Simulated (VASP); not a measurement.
Method: PBEsol GGA, VASP's PBE PAW potentials (set 64) (plane waves; VASP 6.6.1).

Input for VASP

File KPOINTS:
```
Automatic mesh
0
gamma
10 10 10
```

### POSCAR
```
Sn
1
    0.0000000000     3.2689568387     3.2689568387
    3.2689568387     0.0000000000     3.2689568387
    3.2689568387     3.2689568387     0.0000000000
Sn
2
Direct
  0.0000000000   0.0000000000   0.0000000000
  0.2500000000   0.2500000000   0.2500000000
```

INCAR:
```
SYSTEM = Sn
LWAVE = .False.
EDIFF = 1E-7   # SCF stop (eV)
LCHARG = .False.
ENCUT = 480
GGA = PS
EDIFFG = -0.01   # ionic stop
NELM = 100   # most electronic steps
IBRION = 2   # conjugate gradients
SIGMA = 0.1
PSTRESS = 100   # kbar
LASPH = .True.   # aspherical one-centre terms
NSW = 40   # most ionic steps
ISIF = 3   # ions, shape and volume
ISMEAR = 1
ALGO = Normal   # blocked Davidson
PREC = Accurate
LREAL = .False.   # projection in real space or not
LMAXMIX = 4   # l cut-off of mixed one-centre charges
```

POTCAR, in this order: Sn_d (PBE.64 set). Program: vasp_std.

What VASP printed:

OUTCAR:
```
 ion  position               nearest neighbor table
   1  0.000  0.000  0.000-   2 2.83   2 2.83   2 2.83   2 2.83
   2  0.250  0.250  0.250-   1 2.83   1 2.83   1 2.83   1 2.83
  LATTYP: Found a face centered cubic cell.
 ALAT       =     6.5379136774
 Subroutine PRICEL returns:
 Original cell was already a primitive cell.
 Subroutine GETGRP returns: Found 48 space group operations
The static configuration has the point symmetry T_d .
 The point group associated with its full space group is O_h .
The dynamic configuration has the point symmetry T_d .
 Subroutine INISYM returns: Found 48 space group operations
 Subroutine IBZKPT returns following result:
 Found     47 irreducible k-points:

 Following reciprocal coordinates:
            Coordinates               Weight
  0.000000  0.000000  0.000000      1.000000
  0.100000  0.000000  0.000000      8.000000
  0.200000  0.000000  0.000000      8.000000
  0.300000  0.000000  0.000000      8.000000
  0.400000  0.000000  0.000000      8.000000
  0.500000  0.000000  0.000000      4.000000
  0.100000  0.100000  0.000000      6.000000
  0.200000  0.100000  0.000000     24.000000
  0.300000  0.100000  0.000000     24.000000
  0.400000  0.100000  0.000000     24.000000
  0.500000  0.100000  0.000000     24.000000
 -0.400000  0.100000  0.000000     24.000000
 -0.300000  0.100000  0.000000     24.000000
 -0.200000  0.100000  0.000000     24.000000
 -0.100000  0.100000  0.000000     12.000000
  0.200000  0.200000  0.000000      6.000000
  0.300000  0.200000  0.000000     24.000000
  0.400000  0.200000  0.000000     24.000000
  0.500000  0.200000  0.000000     24.000000
 -0.400000  0.200000  0.000000     24.000000
 -0.300000  0.200000  0.000000     24.000000
 -0.200000  0.200000  0.000000     12.000000
  0.300000  0.300000  0.000000      6.000000
  0.400000  0.300000  0.000000     24.000000
  0.500000  0.300000  0.000000     24.000000
 -0.400000  0.300000  0.000000     24.000000
 -0.300000  0.300000  0.000000     12.000000
  0.400000  0.400000  0.000000      6.000000
  0.500000  0.400000  0.000000     24.000000
 -0.400000  0.400000  0.000000     12.000000
  0.500000  0.500000  0.000000      3.000000
  0.300000  0.200000  0.100000     24.000000
  0.400000  0.200000  0.100000     48.000000
  0.500000  0.200000  0.100000     48.000000
 -0.400000  0.200000  0.100000     24.000000
  0.400000  0.300000  0.100000     24.000000
  0.500000  0.300000  0.100000     48.000000
 -0.400000  0.300000  0.100000     48.000000
 -0.300000  0.300000  0.100000     48.000000
 -0.200000  0.300000  0.100000     24.000000
   k-points           NKPTS =     47   k-points in BZ     NKDIM =     47   number of bands    NBANDS=     18
   number of dos      NEDOS =    301   number of ions     NIONS =      2
   total plane-waves  NPLWV =  46656
   dimension x,y,z NGX =    36 NGY =   36 NGZ =   36
   dimension x,y,z NGXF=    72 NGYF=   72 NGZF=   72
   ions per type =               2
   PREC   = accura    normal or accurate (medium, high low for compatibility)
   ISTART =      0    job   : 0-new  1-cont  2-samecut
   ICHARG =      2    charge: 1-file 2-atom 10-const
   ISPIN  =      1    spin polarized calculation?
   LNONCOLLINEAR =      F non collinear calculations
   LSORBIT =      F    spin-orbit coupling
   INIWAV =      1    electr: 0-lowe 1-rand  2-diag
   ENCUT  =  480.0 eV  35.28 Ry    5.94 a.u.   8.26  8.26  8.26*2*pi/ulx,y,z
   NELM   =    100;   NELMIN=  2; NELMDL= -5     # of ELM steps
   EDIFF  = 0.1E-06   stopping-criterion for ELM
   LREAL  =      F    real-space projection
   NLSPLINE    = F    spline interpolate recip. space projectors
...
```

**OSZICAR**
```
       N       E                     dE             d eps       ncg     rms          rms(c)
DAV:   1     0.201295080189E+03    0.20130E+03   -0.14346E+04  1694   0.209E+03
DAV:   2     0.107448734850E+02   -0.19055E+03   -0.18864E+03  1696   0.431E+02
DAV:   3    -0.793268597692E+01   -0.18678E+02   -0.18561E+02  1868   0.144E+02
DAV:   4    -0.853692122343E+01   -0.60424E+00   -0.60353E+00  1858   0.285E+01
DAV:   5    -0.856185656159E+01   -0.24935E-01   -0.24935E-01  2328   0.535E+00    0.319E+00
DAV:   6    -0.849453209120E+01    0.67324E-01   -0.45248E-02  2146   0.314E+00    0.181E+00
DAV:   7    -0.846146617683E+01    0.33066E-01   -0.60210E-02  1856   0.292E+00    0.170E-01
DAV:   8    -0.846236237654E+01   -0.89620E-03   -0.67266E-03  1790   0.111E+00    0.638E-02
DAV:   9    -0.846264680401E+01   -0.28443E-03   -0.39054E-04  2132   0.144E-01    0.162E-02
DAV:  10    -0.846265114645E+01   -0.43424E-05   -0.20689E-05  2104   0.498E-02    0.558E-03
DAV:  11    -0.846265294512E+01   -0.17987E-05   -0.31383E-06  1768   0.120E-02    0.139E-03
DAV:  12    -0.846265304291E+01   -0.97794E-07   -0.11043E-07  1520   0.332E-03
   1 F= -.41020458E+01 E0= -.41018756E+01  d E =-.410205E+01
       N       E                     dE             d eps       ncg     rms          rms(c)
DAV:   1    -0.470916141868E+02   -0.38629E+02   -0.57424E+02  2136   0.298E+02    0.389E+01
DAV:   2    -0.111242187222E+02    0.35967E+02   -0.10105E+02  1820   0.305E+02    0.123E+01
DAV:   3    -0.762855194000E+01    0.34957E+01   -0.97571E+00  2214   0.451E+01    0.448E+00
DAV:   4    -0.707666796340E+01    0.55188E+00   -0.13242E+00  2544   0.126E+01    0.933E-01
DAV:   5    -0.706889793527E+01    0.77700E-02   -0.65632E-02  2014   0.387E+00    0.424E-01
DAV:   6    -0.706927758304E+01   -0.37965E-03   -0.11830E-02  2168   0.166E+00    0.101E-01
DAV:   7    -0.706923841159E+01    0.39171E-04   -0.64569E-04  2334   0.469E-01    0.258E-02
DAV:   8    -0.706925085207E+01   -0.12440E-04   -0.56234E-05  1962   0.791E-02    0.131E-02
DAV:   9    -0.706925270610E+01   -0.18540E-05   -0.58318E-06  2348   0.254E-02    0.458E-03
DAV:  10    -0.706925317400E+01   -0.46791E-06   -0.44838E-07  1736   0.756E-03    0.210E-03
DAV:  11    -0.706925267167E+01    0.50233E-06   -0.42673E-07  1714   0.101E-02    0.229E-04
DAV:  12    -0.706925266037E+01    0.11303E-07   -0.96479E-09   860   0.118E-03
   2 F= -.39460075E+01 E0= -.39459693E+01  d E =0.156038E+00
       N       E                     dE             d eps       ncg     rms          rms(c)
DAV:   1    -0.171480681534E+02   -0.10079E+02   -0.24032E+02  1848   0.354E+02    0.157E+01
DAV:   2    -0.102496863575E+02    0.68984E+01   -0.12351E+01  2140   0.630E+01    0.741E+00
DAV:   3    -0.829504325798E+01    0.19546E+01   -0.66652E+00  2212   0.423E+01    0.110E+00
DAV:   4    -0.822254672580E+01    0.72497E-01   -0.54930E-01  2156   0.110E+01    0.524E-01
DAV:   5    -0.820811759994E+01    0.14429E-01   -0.27727E-02  2596   0.228E+00    0.231E-01
DAV:   6    -0.820592888559E+01    0.21887E-02   -0.25921E-03  2468   0.534E-01    0.714E-02
DAV:   7    -0.820574278159E+01    0.18610E-03   -0.59585E-04  2116   0.388E-01    0.191E-02
DAV:   8    -0.820575368562E+01   -0.10904E-04   -0.49633E-05  1766   0.801E-02    0.421E-03
DAV:   9    -0.820575298846E+01    0.69716E-06   -0.34853E-06  2158   0.206E-02    0.252E-03
DAV:  10    -0.820575348763E+01   -0.49918E-06   -0.40485E-07  1588   0.907E-03    0.384E-04
DAV:  11    -0.820575322880E+01    0.25884E-06   -0.44534E-08   866   0.332E-03    0.119E-04
DAV:  12    -0.820575323359E+01   -0.47903E-08   -0.74780E-09   852   0.137E-03
   3 F= -.44776931E+01 E0= -.44777302E+01  d E =-.375647E+00
       N       E                     dE             d eps       ncg     rms          rms(c)
DAV:   1    -0.819557472843E+01    0.10179E-01   -0.15177E-01  1866   0.707E+00    0.453E-01
DAV:   2    -0.818984848896E+01    0.57262E-02   -0.10088E-02  2164   0.187E+00    0.201E-01
DAV:   3    -0.818853946939E+01    0.13090E-02   -0.38799E-03  2202   0.110E+00    0.312E-02
DAV:   4    -0.818848143379E+01    0.58036E-04   -0.19279E-04  1994   0.187E-01    0.705E-03
DAV:   5    -0.818847916574E+01    0.22680E-05   -0.76210E-06  2272   0.372E-02    0.322E-03
DAV:   6    -0.818847928353E+01   -0.11779E-06   -0.92952E-07  1812   0.109E-02    0.116E-03
DAV:   7    -0.818847955170E+01   -0.26817E-06   -0.11740E-07  1028   0.472E-03    0.267E-04
DAV:   8    -0.818847962350E+01   -0.71799E-07   -0.20075E-08   852   0.136E-03
   4 F= -.44782353E+01 E0= -.44782794E+01  d E =-.376190E+00
       N       E                     dE             d eps       ncg     rms          rms(c)
DAV:   1    -0.817953089937E+01    0.89487E-02   -0.72964E-02  1866   0.492E+00    0.314E-01
DAV:   2    -0.817677889687E+01    0.27520E-02   -0.48330E-03  2164   0.130E+00    0.139E-01
DAV:   3    -0.817615015415E+01    0.62874E-03   -0.18682E-03  2200   0.764E-01    0.216E-02
DAV:   4    -0.817612457346E+01    0.25581E-04   -0.93505E-05  2010   0.130E-01    0.492E-03
DAV:   5    -0.817612373767E+01    0.83579E-06   -0.36670E-06  2254   0.262E-02    0.223E-03
DAV:   6    -0.817612399463E+01   -0.25696E-06   -0.44720E-07  1564   0.757E-03    0.796E-04
DAV:   7    -0.817612418469E+01   -0.19007E-06   -0.56794E-08   862   0.330E-03    0.182E-04
DAV:   8    -0.817612423255E+01   -0.47855E-07   -0.11524E-08   866   0.110E-03
   5 F= -.44781799E+01 E0= -.44782281E+01  d E =-.376134E+00
       N       E                     dE             d eps       ncg     rms          rms(c)
DAV:   1    -0.819917392950E+01   -0.23050E-01   -0.13623E-01  1868   0.678E+00    0.426E-01
DAV:   2    -0.819412621257E+01    0.50477E-02   -0.88475E-03  2162   0.175E+00    0.190E-01
DAV:   3    -0.819294388724E+01    0.11823E-02   -0.35140E-03  2202   0.105E+00    0.291E-02
DAV:   4    -0.819287339918E+01    0.70488E-04   -0.17877E-04  2064   0.182E-01    0.696E-03
DAV:   5    -0.819286872040E+01    0.46788E-05   -0.69972E-06  2194   0.382E-02    0.304E-03
DAV:   6    -0.819286700177E+01    0.17186E-05   -0.91491E-07  1904   0.106E-02    0.950E-04
DAV:   7    -0.819286674416E+01    0.25761E-06   -0.10555E-07   976   0.486E-03    0.256E-04
DAV:   8    -0.819286669832E+01    0.45842E-07   -0.19125E-08   852   0.130E-03
   6 F= -.44781680E+01 E0= -.44782105E+01  d E =0.119412E-04
       N       E                     dE             d eps       ncg     rms          rms(c)
DAV:   1    -0.818589840154E+01    0.69683E-02   -0.37204E-02  1866   0.351E+00    0.224E-01
DAV:   2    -0.818449676357E+01    0.14016E-02   -0.24571E-03  2164   0.923E-01    0.994E-02
DAV:   3    -0.818417725062E+01    0.31951E-03   -0.95279E-04  2200   0.545E-01    0.154E-02
DAV:   4    -0.818416574369E+01    0.11507E-04   -0.47702E-05  2018   0.932E-02    0.352E-03
DAV:   5    -0.818416549402E+01    0.24967E-06   -0.18746E-06  2228   0.189E-02    0.159E-03
DAV:   6    -0.818416575862E+01   -0.26460E-06   -0.21794E-07  1230   0.540E-03    0.588E-04
DAV:   7    -0.818416589910E+01   -0.14047E-06   -0.34813E-08   852   0.263E-03    0.124E-04
DAV:   8    -0.818416592709E+01   -0.27991E-07   -0.86750E-09   852   0.101E-03
   7 F= -.44782563E+01 E0= -.44783019E+01  d E =-.764135E-04
```

**OUTCAR**
```
------------------------ aborting loop because EDIFF is reached ----------------------------------------
  FORCE on cell =-STRESS in cart. coord.  units (eV):
  Direction    XX          YY          ZZ          XY          YZ          ZX
  --------------------------------------------------------------------------------------
  Total        3.7065863      3.7065863      3.7065863      0.0000000      0.0000000     -0.0000000
  in kB      100.0182591    100.0182591    100.0182591      0.0000000      0.0000000     -0.0000000
  external PRESSURE =       0.0182591 kB  Pullay stress =     100.0000000 kB
  volume of cell :       59.38
      direct lattice vectors                 reciprocal lattice vectors
    -0.000000000  3.096410058  3.096410058    -0.161477321  0.161477321  0.161477321
     3.096410058  0.000000000  3.096410058     0.161477321 -0.161477321  0.161477321
     3.096410058  3.096410058  0.000000000     0.161477321  0.161477321 -0.161477321
 POSITION                                       TOTAL-FORCE (eV/Angst)
 -----------------------------------------------------------------------------------
     -0.00000      0.00000      0.00000        -0.000000     -0.000000     -0.000000
      1.54821      1.54821      1.54821         0.000000      0.000000      0.000000
 -----------------------------------------------------------------------------------
    total drift:                                0.000000      0.000000      0.000000
  FREE ENERGIE OF THE ION-ELECTRON SYSTEM (eV)
  ---------------------------------------------------
  free  energy   TOTEN  =        -8.1841659271 eV

  energy  without entropy=       -8.1843027119  energy(sigma->0) =       -8.18421152
  enthalpy is  TOTEN    =        -4.4782563215 eV   P V=        3.7059096056

 reached required accuracy - stopping structural energy minimisation
```
(Selected blocks of OUTCAR.)

### CONTCAR
```
Sn
   1.00000000000000
    -0.0000000000000000    3.0964100581427454    3.0964100581427454
     3.0964100581427454    0.0000000000000000    3.0964100581427454
     3.0964100581427454    3.0964100581427454    0.0000000000000000
  Sn
     2
Direct
     0.0000000000000000    0.0000000000000000    0.0000000000000000
     0.2500000000000000    0.2500000000000000    0.2500000000000000
```

Energy and stress use the plane-wave basis of the starting cell.

The compound is Sn in the diamond structure, grey tin, stable below 13 °C at ambient pressure. This run relaxes it under an external pressure of 10 GPa, where real tin takes denser, metallic structures, so the result is a compressed cell of a phase that isn't stable there. Symmetry was kept, so distortions that lower it aren't found.
